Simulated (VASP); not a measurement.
These are PBE GGA, VASP's PBE PAW potentials (set 64) (plane waves; VASP) values and carry that method's errors.

VASP ran on this input.

### INCAR
```
SYSTEM = WSe2
PREC = Accurate
ENCUT = 400
EDIFF = 1E-7
NELM = 100
ALGO = Normal
LREAL = .FALSE.
LASPH = .TRUE.
ISMEAR = 0
SIGMA = 0.01
GGA = PE
LMAXMIX = 6
LWAVE = .FALSE.
LCHARG = .FALSE.
LOPTICS = .TRUE.
NBANDS = 93
NEDOS = 1001
CSHIFT = 0.1
```

**KPOINTS**
```
Automatic mesh
0
Gamma
14 14 3
0 0 0
```

POSCAR:
```
WSe2
1
    1.6619613766    -2.8786012076     0.0000000000
    1.6619613766     2.8786012076     0.0000000000
    0.0000000000     0.0000000000    14.7573910733
W Se
2 4
Direct
  0.3333330000   0.6666670000   0.2500000000
  0.6666670000   0.3333330000   0.7500000000
  0.3333330000   0.6666670000   0.8637913634
  0.6666670000   0.3333330000   0.3637913634
  0.6666670000   0.3333330000   0.1362086366
  0.3333330000   0.6666670000   0.6362086366
```

POTCAR, in this order: W_sv Se (PBE.64 set). Program: vasp_std.

The resulting files:

**OSZICAR**
```
       N       E                     dE             d eps       ncg     rms          rms(c)
DAV:   1     0.465067149806E+03    0.46507E+03   -0.18311E+04  9192   0.438E+02
DAV:   2    -0.149357197517E+02   -0.48000E+03   -0.45412E+03  9965   0.167E+02
DAV:   3    -0.449752237001E+02   -0.30040E+02   -0.29291E+02 10463   0.463E+01
DAV:   4    -0.452930237521E+02   -0.31780E+00   -0.31759E+00 10216   0.460E+00
DAV:   5    -0.452957440876E+02   -0.27203E-02   -0.27202E-02 10472   0.417E-01    0.285E+01
DAV:   6    -0.437000593180E+02    0.15957E+01   -0.13268E+00 10204   0.627E+00    0.102E+01
DAV:   7    -0.434719266990E+02    0.22813E+00   -0.76287E-01  9495   0.309E+00    0.624E+00
DAV:   8    -0.432541708052E+02    0.21776E+00   -0.18000E-01  9755   0.196E+00    0.740E-01
DAV:   9    -0.432538303080E+02    0.34050E-03   -0.32184E-02 10125   0.468E-01    0.372E-01
DAV:  10    -0.432544190465E+02   -0.58874E-03   -0.91665E-04 10176   0.753E-02    0.151E-01
DAV:  11    -0.432544736998E+02   -0.54653E-04   -0.23000E-04  9847   0.574E-02    0.640E-02
DAV:  12    -0.432545427835E+02   -0.69084E-04   -0.52373E-05  9904   0.214E-02    0.216E-02
DAV:  13    -0.432545460678E+02   -0.32843E-05   -0.66676E-06 10584   0.872E-03    0.101E-02
DAV:  14    -0.432545493957E+02   -0.33278E-05   -0.35712E-06  9256   0.408E-03    0.409E-03
DAV:  15    -0.432545495244E+02   -0.12873E-06   -0.87924E-08 10352   0.890E-04    0.101E-03
DAV:  16    -0.432545495265E+02   -0.21246E-08   -0.26137E-08  8696   0.377E-04
   1 F= -.43254550E+02 E0= -.43254550E+02  d E =-.287431E-20
 imaginary and real dielectric function
```

File OUTCAR:
```
------------------------ aborting loop because EDIFF is reached ----------------------------------------
  FORCE on cell =-STRESS in cart. coord.  units (eV):
  Direction    XX          YY          ZZ          XY          YZ          ZX
  --------------------------------------------------------------------------------------
  Total       -0.0638462     -0.0638461      0.0630225      0.0000000      0.0000000      0.0000000
  in kB       -0.7244416     -0.7244414      0.7150956      0.0000000      0.0000000      0.0000000
  external PRESSURE =      -0.2445958 kB  Pullay stress =       0.0000000 kB
  volume of cell :      141.20
      direct lattice vectors                 reciprocal lattice vectors
     1.661961377 -2.878601208  0.000000000     0.300849350 -0.173695474  0.000000000
     1.661961377  2.878601208  0.000000000     0.300849350  0.173695474  0.000000000
     0.000000000  0.000000000 14.757391073     0.000000000  0.000000000  0.067762655
 POSITION                                       TOTAL-FORCE (eV/Angst)
 -----------------------------------------------------------------------------------
      1.66196      0.95954      3.68935        -0.000000     -0.000000      0.000000
      1.66196     -0.95954     11.06804         0.000000      0.000000      0.000000
      1.66196      0.95954     12.74731         0.000000      0.000000      0.004087
      1.66196     -0.95954      5.36861         0.000000     -0.000000      0.004087
      1.66196     -0.95954      2.01008         0.000000     -0.000000     -0.004087
      1.66196      0.95954      9.38878        -0.000000      0.000000     -0.004087
 -----------------------------------------------------------------------------------
    total drift:                               -0.000148      0.001118     -0.000035
  FREE ENERGIE OF THE ION-ELECTRON SYSTEM (eV)
  ---------------------------------------------------
  free  energy   TOTEN  =       -43.2545495265 eV

  energy  without entropy=      -43.2545495265  energy(sigma->0) =      -43.25454953

 plasma frequency squared (from intraband transitions) (eV^2)
  --------------------------------------------------------------------------------------
       0.000       0.000      -0.000
       0.000       0.000      -0.000
      -0.000       0.000       0.000

 plasma frequency squared (from interband transitions, int dw w eps(2)(w)) (eV^2)
  --------------------------------------------------------------------------------------
     460.005       0.000      -0.000       0.000      -0.000       0.000
       0.000      -0.000     460.005       0.000      -0.000       0.000
      -0.000      -0.000      -0.000      -0.000     462.818       0.000
```
(Selected blocks of OUTCAR.)

**OUTCAR**
```
 val. band max:        4.4142813797   @ k =   0.0000   0.0000   0.0000

 cond. band min:       5.9108955749   @ k =   0.2143   0.1429   0.0000


 Fermi energy:         4.4740678432

 k-point     1 :       0.0000    0.0000    0.0000
  band No.  band energies     occupation
      1     -69.6590      2.00000
      2     -69.6589      2.00000
      3     -33.8741      2.00000
      4     -33.8741      2.00000
      5     -33.7748      2.00000
      6     -33.7748      2.00000
      7     -33.7748      2.00000
      8     -33.7748      2.00000
      9     -10.2660      2.00000
     10     -10.2246      2.00000
     11      -9.0540      2.00000
     12      -8.9802      2.00000
     13      -1.8478      2.00000
     14      -1.5238      2.00000
     15       1.8040      2.00000
     16       2.0936      2.00000
     17       2.0936      2.00000
     18       2.0959      2.00000
     19       2.0959      2.00000
     20       2.8354      2.00000
     21       3.1908      2.00000
     22       3.1908      2.00000
     23       3.1980      2.00000
     24       3.1981      2.00000
     25       3.8585      2.00000
     26       4.4143      2.00000
     27       7.3107      0.00000
     28       7.3108      0.00000
     29       7.3194      0.00000
     30       7.3194      0.00000
     31       7.4646      0.00000
     32       7.4647      0.00000
     33       7.4982      0.00000
     34       7.4982      0.00000
     35       8.7723      0.00000
     36       9.5375      0.00000
     37      11.4597      0.00000
     38      11.5142      0.00000
     39      12.4710      0.00000
     40      12.6575      0.00000
     41      14.8983      0.00000
     42      14.8983      0.00000
     43      15.0270      0.00000
     44      15.0270      0.00000
     45      15.2076      0.00000
     46      16.2898      0.00000
     47      16.8758      0.00000
     48      17.1138      0.00000
     49      17.1138      0.00000
     50      17.3525      0.00000
     51      17.3525      0.00000
...
```

The 14 × 14 × 3 mesh leaves out the K point, so the band edges printed are only those of the sampled points, and the true ones may lie elsewhere. The dielectric response may not be converged in the k-mesh; for small gaps it tends to come out too large. Without a dispersion term in the relaxation, distances and binding between the weakly bound layers, chains or molecules are unreliable, and so is what depends on them. Unless said otherwise, spin-orbit coupling is left out, though it shifts the bands of the heavy elements here.

The compound is WSe2 in the 2H layered structure. It was relaxed first, which changed the volume by +17 %.
